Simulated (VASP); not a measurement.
Calculation: PBE GGA, VASP's PBE PAW potentials (set 64) (plane waves; VASP).

The input files of a VASP run:

### KPOINTS
```
Automatic mesh
0
Gamma
8 8 8
0 0 0
```

### INCAR
```
SYSTEM = Bi
PREC = Accurate
ENCUT = 400
EDIFF = 1E-6
NELM = 100
ALGO = Normal
LREAL = .FALSE.
LASPH = .TRUE.
ISMEAR = 1
SIGMA = 0.1
GGA = PE
LMAXMIX = 4
LWAVE = .FALSE.
LCHARG = .FALSE.
ISIF = 2
IBRION = 2
NSW = 40
EDIFFG = -0.01
```

### POSCAR
```
Bi
1
    4.1658200000    -2.2750000000     0.0000000000
    4.1658200000     2.2750000000     0.0000000000
    2.9234170000     0.0000000000     3.7394270000
Bi
2
Direct
  0.2374139157   0.2593919377   0.2340000000
  0.7660000000   0.7660000000   0.7660000000
```

POTCAR, in this order: Bi_d (PBE.64 set). Program: vasp_std.

The resulting files:

File OSZICAR:
```
       N       E                     dE             d eps       ncg     rms          rms(c)
DAV:   1     0.272794018948E+03    0.27279E+03   -0.14666E+04  9918   0.161E+03
DAV:   2     0.141198144673E+02   -0.25867E+03   -0.25489E+03  9970   0.418E+02
DAV:   3    -0.703252802055E+01   -0.21152E+02   -0.20824E+02 11543   0.146E+02
DAV:   4    -0.772452614935E+01   -0.69200E+00   -0.69084E+00 11004   0.294E+01
DAV:   5    -0.775675414601E+01   -0.32228E-01   -0.32226E-01 13292   0.550E+00    0.958E-01
DAV:   6    -0.775494718053E+01    0.18070E-02   -0.18876E-02 11990   0.159E+00    0.581E-01
DAV:   7    -0.775574630381E+01   -0.79912E-03   -0.13394E-02 11016   0.141E+00    0.116E-01
DAV:   8    -0.775594894554E+01   -0.20264E-03   -0.17442E-03 10688   0.503E-01    0.201E-02
DAV:   9    -0.775596718809E+01   -0.18243E-04   -0.65225E-05 13291   0.702E-02    0.113E-02
DAV:  10    -0.775596531539E+01    0.18727E-05   -0.74758E-06  8306   0.245E-02    0.179E-03
DAV:  11    -0.775596576677E+01   -0.45138E-06   -0.71328E-07  6392   0.921E-03
   1 F= -.77559658E+01 E0= -.77560664E+01  d E =-.775597E+01
       N       E                     dE             d eps       ncg     rms          rms(c)
DAV:   1    -0.775618345755E+01   -0.21814E-03   -0.26250E+00 10858   0.108E+01    0.122E-01
DAV:   2    -0.776264102897E+01   -0.64576E-02   -0.66243E-02 14460   0.258E+00    0.471E-02
DAV:   3    -0.776265889479E+01   -0.17866E-04   -0.63511E-04 10948   0.253E-01    0.300E-02
DAV:   4    -0.776265413610E+01    0.47587E-05   -0.12081E-04 12084   0.134E-01    0.111E-02
DAV:   5    -0.776265808987E+01   -0.39538E-05   -0.10311E-05 11248   0.345E-02    0.451E-03
DAV:   6    -0.776265800719E+01    0.82678E-07   -0.10831E-06  5171   0.134E-02
   2 F= -.77626580E+01 E0= -.77626897E+01  d E =-.669224E-02
       N       E                     dE             d eps       ncg     rms          rms(c)
DAV:   1    -0.774561148171E+01    0.17047E-01   -0.84180E+00 10849   0.196E+01    0.249E-01
DAV:   2    -0.776907294287E+01   -0.23461E-01   -0.24250E-01 14499   0.496E+00    0.101E-01
DAV:   3    -0.776901500742E+01    0.57935E-04   -0.19439E-03 10965   0.466E-01    0.644E-02
DAV:   4    -0.776895121556E+01    0.63792E-04   -0.57827E-04 12642   0.310E-01    0.198E-02
DAV:   5    -0.776896157210E+01   -0.10357E-04   -0.32156E-05 14094   0.611E-02    0.862E-03
DAV:   6    -0.776896113308E+01    0.43902E-06   -0.41979E-06  8749   0.293E-02
   3 F= -.77689611E+01 E0= -.77689537E+01  d E =-.129954E-01
       N       E                     dE             d eps       ncg     rms          rms(c)
DAV:   1    -0.776778622981E+01    0.11753E-02   -0.62528E-01 10843   0.527E+00    0.519E-02
DAV:   2    -0.776922362890E+01   -0.14374E-02   -0.14675E-02 14463   0.119E+00    0.177E-02
DAV:   3    -0.776923406400E+01   -0.10435E-04   -0.13858E-04 10944   0.117E-01    0.118E-02
DAV:   4    -0.776923553160E+01   -0.14676E-05   -0.16278E-05 14643   0.431E-02    0.539E-03
DAV:   5    -0.776923639883E+01   -0.86723E-06   -0.74841E-07  5408   0.864E-03
   4 F= -.77692364E+01 E0= -.77692233E+01  d E =-.132706E-01
       N       E                     dE             d eps       ncg     rms          rms(c)
DAV:   1    -0.776921329306E+01    0.22239E-04   -0.11244E-02 10846   0.706E-01    0.625E-03
DAV:   2    -0.776923803064E+01   -0.24738E-04   -0.25564E-04 14425   0.155E-01    0.234E-03
DAV:   3    -0.776923818053E+01   -0.14989E-06   -0.17699E-06  6121   0.143E-02
   5 F= -.77692382E+01 E0= -.77692257E+01  d E =-.132724E-01
       N       E                     dE             d eps       ncg     rms          rms(c)
DAV:   1    -0.776881073493E+01    0.42730E-03   -0.54948E-01 10774   0.494E+00    0.470E-02
DAV:   2    -0.777007574878E+01   -0.12650E-02   -0.12866E-02 14499   0.112E+00    0.177E-02
DAV:   3    -0.777008627678E+01   -0.10528E-04   -0.11954E-04 10953   0.104E-01    0.121E-02
DAV:   4    -0.777008768369E+01   -0.14069E-05   -0.16959E-05 14047   0.427E-02    0.429E-03
DAV:   5    -0.777008817636E+01   -0.49266E-06   -0.83561E-07  5692   0.773E-03
   6 F= -.77700882E+01 E0= -.77700452E+01  d E =-.849996E-03
       N       E                     dE             d eps       ncg     rms          rms(c)
DAV:   1    -0.776693389584E+01    0.31538E-02   -0.15920E+00 10768   0.843E+00    0.875E-02
DAV:   2    -0.777074068971E+01   -0.38068E-02   -0.38974E-02 14541   0.198E+00    0.356E-02
DAV:   3    -0.777076299757E+01   -0.22308E-04   -0.36126E-04 10977   0.185E-01    0.236E-02
DAV:   4    -0.777076409712E+01   -0.10995E-05   -0.64411E-05 12794   0.940E-02    0.780E-03
DAV:   5    -0.777076609681E+01   -0.19997E-05   -0.49105E-06  9638   0.211E-02    0.335E-03
DAV:   6    -0.777076598037E+01    0.11643E-06   -0.78580E-07  5105   0.103E-02
   7 F= -.77707660E+01 E0= -.77706792E+01  d E =-.152780E-02
       N       E                     dE             d eps       ncg     rms          rms(c)
DAV:   1    -0.777064789699E+01    0.11820E-03   -0.64787E-02 10774   0.169E+00    0.155E-02
DAV:   2    -0.777079390122E+01   -0.14600E-03   -0.14791E-03 14488   0.375E-01    0.530E-03
DAV:   3    -0.777079531248E+01   -0.14113E-05   -0.13078E-05 10833   0.344E-02    0.375E-03
DAV:   4    -0.777079553510E+01   -0.22262E-06   -0.14531E-06  5334   0.120E-02
   8 F= -.77707955E+01 E0= -.77707057E+01  d E =-.155735E-02
       N       E                     dE             d eps       ncg     rms          rms(c)
DAV:   1    -0.777079248954E+01    0.28229E-05   -0.20512E-03 10780   0.301E-01    0.292E-03
DAV:   2    -0.777079718073E+01   -0.46912E-05   -0.48579E-05 14561   0.687E-02    0.121E-03
DAV:   3    -0.777079726755E+01   -0.86818E-07   -0.35344E-07  5084   0.631E-03
   9 F= -.77707973E+01 E0= -.77707072E+01  d E =-.155909E-02
       N       E                     dE             d eps       ncg     rms          rms(c)
DAV:   1    -0.777074384192E+01    0.53339E-04   -0.38176E-02 10834   0.130E+00    0.116E-02
DAV:   2    -0.777082867126E+01   -0.84829E-04   -0.87094E-04 14460   0.286E-01    0.420E-03
DAV:   3    -0.777082936298E+01   -0.69172E-06   -0.72512E-06 10796   0.262E-02
  10 F= -.77708294E+01 E0= -.77707381E+01  d E =-.320954E-04
```

File OUTCAR:
```
------------------------ aborting loop because EDIFF is reached ----------------------------------------
  FORCE on cell =-STRESS in cart. coord.  units (eV):
  Direction    XX          YY          ZZ          XY          YZ          ZX
  --------------------------------------------------------------------------------------
  Total        0.5028719      0.5509931      0.5409673     -0.0002321      0.0001319     -0.0009200
  in kB       11.3671345     12.4548878     12.2282584     -0.0052454      0.0029811     -0.0207953
  external PRESSURE =      12.0167602 kB  Pullay stress =       0.0000000 kB
  volume of cell :       70.88
      direct lattice vectors                 reciprocal lattice vectors
     4.165820000 -2.275000000  0.000000000     0.120024389 -0.219780220 -0.093832916
     4.165820000  2.275000000  0.000000000     0.120024389  0.219780220 -0.093832916
     2.923417000  0.000000000  3.739427000     0.000000000  0.000000000  0.267420650
 POSITION                                       TOTAL-FORCE (eV/Angst)
 -----------------------------------------------------------------------------------
      2.70880      0.02504      0.87907        -0.000148     -0.000240      0.002967
      8.66626      0.02496      2.86036         0.000148      0.000240     -0.002967
 -----------------------------------------------------------------------------------
    total drift:                                0.000028      0.000087      0.000001
  FREE ENERGIE OF THE ION-ELECTRON SYSTEM (eV)
  ---------------------------------------------------
  free  energy   TOTEN  =        -7.7708293630 eV

  energy  without entropy=       -7.7705557215  energy(sigma->0) =       -7.77073815

 reached required accuracy - stopping structural energy minimisation
```
(Selected blocks of OUTCAR.)

**CONTCAR**
```
Bi
   1.00000000000000
     4.1658200000000001   -2.2749999999999999    0.0000000000000000
     4.1658200000000001    2.2749999999999999    0.0000000000000000
     2.9234170000000002    0.0000000000000000    3.7394270000000001
  Bi
     2
Direct
     0.2371327729314688    0.2481393077161858    0.2350813327942182
     0.7662811427685324    0.7772526299838146    0.7649186672057817
```

The compound is Bi in the a7 structure. In the starting cell atoms are displaced from their ideal sites. This run relaxes the ions in a fixed cell. Symmetry was kept, so distortions that lower it aren't found.
